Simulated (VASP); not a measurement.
# BiSb (zincblende type) (F-43m) in VASP: relaxation of cell and atoms with PBE

Aim: the relaxation of cell and atoms of BiSb (zincblende type) with PBE.

All numbers are computed with VASP 6.6.1; they aren't measurements. Logs are shortened: lines on timing, memory, paths and dates and some standing lists are left out, and cuts for length are marked.

## 1. The cell of the first run

Symmetry: F-43m, No. 216, cubic system. Conventional cell: a = 6.439 Å, b = 6.439 Å, c = 6.439 Å, α = 90.00°, β = 90.00°, γ = 90.00°. Within 3.7 Å of Sb (site symmetry -43m) lie 4 Bi at 2.79 Å. Bi (site symmetry -43m) has 4 Sb at 2.79 Å within 3.7 Å.

## 2. Relaxation of cell and atoms, PBE

Input file INCAR:

```
PREC = Accurate ; ENCUT = 500
EDIFF = 1E-7 ; ISMEAR = -1
SIGMA = 0.08 ; LREAL = False
LASPH = True ; NELM = 120
ALGO = Normal ; ISIF = 3
LWAVE = False ; LCHARG = False
GGA = PE ; IBRION = 2
NSW = 100 ; EDIFFG = -0.005
GGA_COMPAT = False ; NELMIN = 4
```

Input file KPOINTS:

```
Automatic mesh
0
Gamma
  10 10 10
```

Input file POSCAR:

```
BiSb
1.0
    0.0000000000      3.2195088072      3.2195088072
    3.2195088072      0.0000000000      3.2195088072
    3.2195088072      3.2195088072      0.0000000000
Sb Bi
1 1
Direct
    0.0000000000      0.0000000000      0.0000000000
    0.2500000000      0.2500000000      0.2500000000
```

Potentials or basis: VASP PAW PBE potentials, release 64 (Sb, Bi_d).

On the command line:

```console
$ cat potpaw_PBE.64/Sb/POTCAR potpaw_PBE.64/Bi_d/POTCAR > POTCAR
$ mpirun -np 1 vasp_std > vasp.out
```

OUTCAR:

```text
PREC = Accurate
   ENCUT = 500
   EDIFF = 1E-7
   ISMEAR = -1
   LREAL = False
   LASPH = True
   NELM = 120
   ISIF = 3
   GGA = PE
   IBRION = 2
   NSW = 100
   EDIFFG = -0.005
   NELMIN = 4

 ion  position               nearest neighbor table
   1  0.000  0.000  0.000-   2 2.79   2 2.79   2 2.79   2 2.79
   2  0.250  0.250  0.250-   1 2.79   1 2.79   1 2.79   1 2.79

  LATTYP: Found a face centered cubic cell.
 ALAT       =     6.4390176144

  Lattice vectors:

 A1 = (   0.0000000000,   3.2195088072,   3.2195088072)
 A2 = (   3.2195088072,   0.0000000000,   3.2195088072)
 A3 = (   3.2195088072,   3.2195088072,   0.0000000000)

Analysis of symmetry for initial positions (statically):
=====================================================================
 Subroutine PRICEL returns:
 Original cell was already a primitive cell.

 Routine SETGRP: Setting up the symmetry group for a
 face centered cubic supercell.

 Subroutine GETGRP returns: Found 24 space group operations
 (whereof 24 operations were pure point group operations)
 out of a pool of 48 trial point group operations.

The static configuration has the point symmetry T_d .

Analysis of symmetry for dynamics (positions and initial velocities):
=====================================================================
 Subroutine PRICEL returns:
 Original cell was already a primitive cell.

 Routine SETGRP: Setting up the symmetry group for a
 face centered cubic supercell.

 Subroutine GETGRP returns: Found 24 space group operations
 (whereof 24 operations were pure point group operations)
 out of a pool of 48 trial point group operations.

The dynamic configuration has the point symmetry T_d .

 Subroutine INISYM returns: Found 24 space group operations
 (whereof 24 operations are pure point group operations),
 and found     1 'primitive' translations

----------------------------------------------------------------------------------------

                                     Primitive cell

  volume of cell :      66.7419

  direct lattice vectors                    reciprocal lattice vectors
     0.000000000  3.219508807  3.219508807    -0.155303194  0.155303194  0.155303194
     3.219508807  0.000000000  3.219508807     0.155303194 -0.155303194  0.155303194
     3.219508807  3.219508807  0.000000000     0.155303194  0.155303194 -0.155303194

  length of vectors
     4.553073019  4.553073019  4.553073019     0.268993022  0.268993022  0.268993022

  position of ions in fractional coordinates (direct lattice)
     0.000000000  0.000000000  0.000000000
     0.250000000  0.250000000  0.250000000

  ion indices of the primitive-cell ions
   primitive index   ion index
                 1           1
                 2           2

----------------------------------------------------------------------------------------

 KPOINTS: Automatic mesh

Automatic generation of k-mesh.
 Grid dimensions read from file:
 generate k-points for:   10   10   10

 Generating k-lattice:

  Cartesian coordinates                     Fractional coordinates (reciprocal lattice)
    -0.015530319  0.015530319  0.015530319     0.100000000  0.000000000  0.000000000
     0.015530319 -0.015530319  0.015530319     0.000000000  0.100000000  0.000000000
     0.015530319  0.015530319 -0.015530319     0.000000000  0.000000000  0.100000000

  Length of vectors
     0.026899302  0.026899302  0.026899302

  Shift w.r.t. Gamma in fractional coordinates (k-lattice)
     0.000000000  0.000000000  0.000000000

 Subroutine IBZKPT returns following result:
 ===========================================

 Found     47 irreducible k-points:

 Following reciprocal coordinates:
            Coordinates               Weight
  0.000000  0.000000  0.000000      1.000000
  0.100000  0.000000  0.000000      8.000000
  0.200000  0.000000  0.000000      8.000000
  0.300000  0.000000  0.000000      8.000000
  0.400000  0.000000  0.000000      8.000000
  0.500000  0.000000  0.000000      4.000000
[... 16 lines left out ...]
  0.300000  0.300000  0.000000      6.000000
  0.400000  0.300000  0.000000     24.000000
 [... further k-points ...]
   k-points           NKPTS =     47   k-points in BZ     NKDIM =     47   number of bands    NBANDS=     14
   number of dos      NEDOS =    301   number of ions     NIONS =      2
   total plane-waves  NPLWV =  46656
   dimension x,y,z NGX =    36 NGY =   36 NGZ =   36
   dimension x,y,z NGXF=    72 NGYF=   72 NGZF=   72
   ions per type =               1   1
   NGX,Y,Z   is equivalent  to a cutoff of  13.14, 13.14, 13.14 a.u.
   NGXF,Y,Z  is equivalent  to a cutoff of  26.29, 26.29, 26.29 a.u.
 SYSTEM =  unknown system
   PREC   = accura    normal or accurate (medium, high low for compatibility)
   ISTART =      0    job   : 0-new  1-cont  2-samecut
   ICHARG =      2    charge: 1-file 2-atom 10-const
   ISPIN  =      1    spin polarized calculation?
   LNONCOLLINEAR =      F non collinear calculations
   LSORBIT =      F    spin-orbit coupling
   LASPH  =      T    aspherical Exc in radial PAW
   ENCUT  =  500.0 eV  36.75 Ry    6.06 a.u.   8.30  8.30  8.30*2*pi/ulx,y,z
   NELM   =    120;   NELMIN=  4; NELMDL= -5     # of ELM steps
   EDIFF  = 0.1E-06   stopping-criterion for ELM
   LREAL  =      F    real-space projection
   EDIFFG = -.5E-02   stopping-criterion for IOM
   NSW    =    100    number of steps for IOM
   IBRION =      2    ionic relax: 0-MD 1-quasi-New 2-CG
   NFREE  =      1    steps in history (QN), initial steepest desc. (CG)
   ISIF   =      3    stress and relaxation
   ISYM   =      2    0-nonsym 1-usesym 2-fastsym
   POTIM  = 0.5000    time-step for ionic-motion
   TEBEG  =    0.0;   TEEND  =   0.0 temperature during run
   PSTRESS=    0.0 pullay stress
   NELECT =      20.0000    total number of electrons
   NUPDOWN=      -1.0000    fix difference up-down
   EMIN   =  10.00;   EMAX   =-10.00  energy-range for DOS
   EFERMI =   0.00;   METHOD = LEGACY
   ISMEAR =    -1;   SIGMA  =   0.08  broadening in eV -4-tet -1-fermi 0-gaus
   EFERMI_NEDOS =   21; number of points for ismear=-14 and -15
   IALGO  =     38    algorithm
   IMIX   =      4    mixing-type and parameters
     AMIX     =   0.40;   BMIX     =  1.00
     AMIX_MAG =   1.60;   BMIX_MAG =  1.00
  volume/ion in A,a.u.               =      33.37       225.20
  Fermi-wavevector in a.u.,A,eV,Ry     =   1.095516  2.070224 16.329091  1.200154
  Thomas-Fermi vector in A             =   2.231841
   LORBIT       =      0    0 simple, 1 ext, 2 COOP (PROOUT), +10 PAW based schemes
   GGA     = PE    functional components
   LHFCALC =     F    Hartree Fock is set to
   AEXX    =    0.0000 exact exchange contribution
   IVDW    =     0    specifies the selected vdW correction
   LEPSILON=     F    determine dielectric tensor
   LRPA    =     F    only Hartree local field effects (RPA)
 conjugate gradient relaxation of ions
 non-spin polarized calculation
  energy-cutoff  :      500.00
  volume of cell :       66.74
 maximum number of plane-waves:      1717
 NGX is ok and might be reduce to    36
   NGX = 17   NGY = 17   NGZ = 17

--------------------------------------- Ionic step        1  -------------------------------------------

 number of electron      20.0000004 magnetization

 Free energy of the ion-electron system (eV)
  ---------------------------------------------------
  ext. energy  EPLUGINS =         0.00000000
  ---------------------------------------------------
  free energy    TOTEN  =        -6.53157002 eV

  energy without entropy =       -6.50728935  energy(sigma->0) =       -6.51942969

 E-fermi :   6.8057     XC(G=0):  -9.2268

 val. band max:        6.7568393084   @ k =   0.3000   0.3000   0.0000
 cond. band min:       6.8448537325   @ k =   0.3000   0.2000   0.0000
 fundamental gap:      0.0880144241
 Fermi energy:         6.8056974785

 k-point     1 :       0.0000    0.0000    0.0000
  band No.  band energies     occupation
      1     -16.4884      2.00000
      2     -16.4884      2.00000
      3     -16.4884      2.00000
      4     -16.4315      2.00000
      5     -16.4315      2.00000
      6      -7.1803      2.00000
      7       1.7457      2.00000
      8       4.9053      2.00000
      9       4.9053      2.00000
     10       4.9053      2.00000
     11       7.3972      0.00123
     12       7.3972      0.00123
     13       7.3972      0.00123
     14      10.3367      0.00000
[... 377 lines left out ...]
      1     -16.5035      2.00000
      2     -16.4739      2.00000
      3     -16.4736      2.00000
      4     -16.4362      2.00000
      5     -16.4286      2.00000
      6      -5.7592      2.00000
      7      -2.1442      2.00000
      8       2.6207      2.00000
      9       2.8676      2.00000
     10       6.1291      1.99958
     11       6.8493      0.73432
     12      10.5980      0.00000
     13      11.0525      0.00000
     14      12.7801      0.00000

 [... further k-points ...]

------------------------ aborting loop because EDIFF is reached ----------------------------------------

  FORCE on cell =-STRESS in cart. coord.  units (eV):
  Direction    XX          YY          ZZ          XY          YZ          ZX
  --------------------------------------------------------------------------------------
  -------------------------------------------------------------------------------------
  Total        7.5811683      7.5811683      7.5811683      0.0000000     -0.0000000      0.0000000
  in kB      181.9901463    181.9901463    181.9901463      0.0000000     -0.0000000      0.0000000
  external PRESSURE =     181.9901463 kB  Pullay stress =       0.0000000 kB
[... 167 lines left out ...]
--------------------------------------- Ionic step        6  -------------------------------------------

 number of electron      19.9999997 magnetization

 Free energy of the ion-electron system (eV)
  ---------------------------------------------------
  ext. energy  EPLUGINS =         0.00000000
  ---------------------------------------------------
  free energy    TOTEN  =        -7.58458812 eV

  energy without entropy =       -7.56205677  energy(sigma->0) =       -7.57332244

 E-fermi :   3.6927     XC(G=0):  -7.8663

 val. band max:        3.6803269538   @ k =   0.5000   0.4000   0.0000
 cond. band min:       3.6974945124   @ k =  -0.4000   0.4000   0.2000
 fundamental gap:      0.0171675586
 Fermi energy:         3.6927469720

 k-point     1 :       0.0000    0.0000    0.0000
  band No.  band energies     occupation
      1     -19.2008      2.00000
      2     -19.2008      2.00000
      3     -19.2008      2.00000
      4     -19.1872      2.00000
      5     -19.1872      2.00000
      6      -8.3556      2.00000
      7      -2.7924      2.00000
      8       2.2012      2.00000
      9       2.2012      2.00000
     10       2.2012      2.00000
     11       4.4207      0.00022
     12       4.4207      0.00022
     13       4.4207      0.00022
     14       7.3406      0.00000
[... 377 lines left out ...]
      1     -19.2039      2.00000
      2     -19.1975      2.00000
      3     -19.1975      2.00000
      4     -19.1880      2.00000
      5     -19.1863      2.00000
      6      -7.4935      2.00000
      7      -4.7454      2.00000
      8       0.7041      2.00000
      9       0.8596      2.00000
     10       3.2690      1.99003
     11       3.7033      0.93385
     12       6.8600      0.00000
     13       6.9602      0.00000
     14       8.7115      0.00000

 [... further k-points ...]

------------------------ aborting loop because EDIFF is reached ----------------------------------------

  FORCE on cell =-STRESS in cart. coord.  units (eV):
  Direction    XX          YY          ZZ          XY          YZ          ZX
  --------------------------------------------------------------------------------------
  -------------------------------------------------------------------------------------
  Total        0.0002024      0.0002024      0.0002024      0.0000000      0.0000000     -0.0000000
  in kB        0.0035658      0.0035658      0.0035658      0.0000000      0.0000000     -0.0000000
  external PRESSURE =       0.0035658 kB  Pullay stress =       0.0000000 kB
[... 17 lines left out ...]
  FREE ENERGIE OF THE ION-ELECTRON SYSTEM (eV)
  ---------------------------------------------------
  free  energy   TOTEN  =        -7.5845881156 eV

  energy  without entropy=       -7.5620567674  energy(sigma->0) =       -7.57332244

 reached required accuracy - stopping structural energy minimisation
```

It took 3.9 min on 1 thread of Intel Xeon (Emerald Rapids), shared host; peak memory 0.24 GiB.

What came out:

- Free energy: -7.5846 eV
- Relaxed volume: 45.46 Å³/atom
- Relaxed cell: a = 5.047 Å, b = 5.047 Å, c = 5.047 Å, α = 60.00°, β = 60.00°, γ = 60.00°
- Space group after relaxing (to 0.1 Å): F-43m (No. 216)
- Energy gained by relaxing: 526.5 meV/atom
- Ionic steps: 6
- Pressure after relaxing: 0.0 GPa
- Band gap on the k mesh: zero (bands 10 and 11 overlap by 0.58 eV)

The path:
```
step  energy change (eV)  largest force (eV/Å)  pressure (GPa)  volume (Å³)
   1              0.0000                0.0000           18.20        66.74
   2             -0.7604                0.0000           -4.06       110.46
   3             -1.0530                0.0000            0.06        90.75
   4             -1.0529                0.0000           -0.12        91.28
   5             -1.0530                0.0000            0.02        90.86
   6             -1.0530                0.0000            0.00        90.93
```

Final structure:
```
Sb Bi
1.0
     0.00000    3.56910    3.56910
     3.56910    0.00000    3.56910
     3.56910    3.56910    0.00000
Sb Bi
1 1
Cartesian
  0.0000 0.0000 0.0000
  1.7845 1.7845 1.7845
```

Levels at points of the mesh, in eV from the Fermi level:
```tsv
k point	band 6	band 7	band 8	band 9	band 10	band 11	band 12	band 13	band 14
(0.00, 0.00, 0.00)	-12.05	-6.49	-1.49	-1.49	-1.49	0.73	0.73	0.73	3.65
(0.50, 0.00, 0.00)	-11.24	-8.41	-2.30	-2.26	-2.26	1.76	1.76	3.87	5.34
(0.50, 0.50, 0.00)	-10.80	-9.02	-3.08	-3.08	-0.53	-0.26	4.20	4.20	5.84
```

Caveat: the volume moved by over 15 % at a fixed basis, so the end points are rough; spin-orbit coupling is left out, which moves the levels of the heavy elements.
